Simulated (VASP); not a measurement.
Given:

```
CdF2
1.0
    0.00000     2.74890     2.74890
    2.74890     0.00000     2.74890
    2.74890     2.74890     0.00000
Cd F
1 2
Cartesian
  0.12000   0.05000   0.00000
  1.37445   1.37445   1.37445
  4.12335   4.12335   4.12335
```

Method: PBE GGA, VASP's PBE PAW potentials (set 64) (plane waves; VASP). Settings: 520 eV cut-off, 5×5×5 Γ-centred mesh, Gaussian smearing of 0.050 eV, potentials Cd F.

Task: The ions are relaxed. Which structure does the run end with?

Result: 
```
CdF2
1.0
    0.00000     2.74890     2.74890
    2.74890     0.00000     2.74890
    2.74890     2.74890     0.00000
Cd F
1 2
Direct
  0.99588   0.00412   0.01013
  0.24572   0.25432   0.26038
  0.74568   0.75428   0.76042
```
Space group Fm-3m (225), at a tolerance of 0.03 Å.

Task: How much energy does the relaxation gain?

Result: The energy (σ→0) changes by -11.8 meV/atom, in 8 ionic steps.

```
step  E(σ→0) (eV)  max force (eV/Å)  pressure (GPa)  volume (Å³)
----  -----------  ----------------  --------------  -----------
1        -10.8708             0.554            0.48        41.54
2        -10.8895             0.371            0.03        41.54
3        -10.9055             0.061           -0.33        41.54
4        -10.9055             0.060           -0.33        41.54
5        -10.9059             0.036           -0.33        41.54
6        -10.9061             0.011           -0.33        41.54
7        -10.9061             0.011           -0.33        41.54
8        -10.9061             0.004           -0.33        41.54
```

The compound is CdF2 in the fluorite structure. In the starting cell atoms are displaced from their ideal sites. This run relaxes the ions in a fixed cell. Symmetry was kept, so distortions that lower it aren't found.
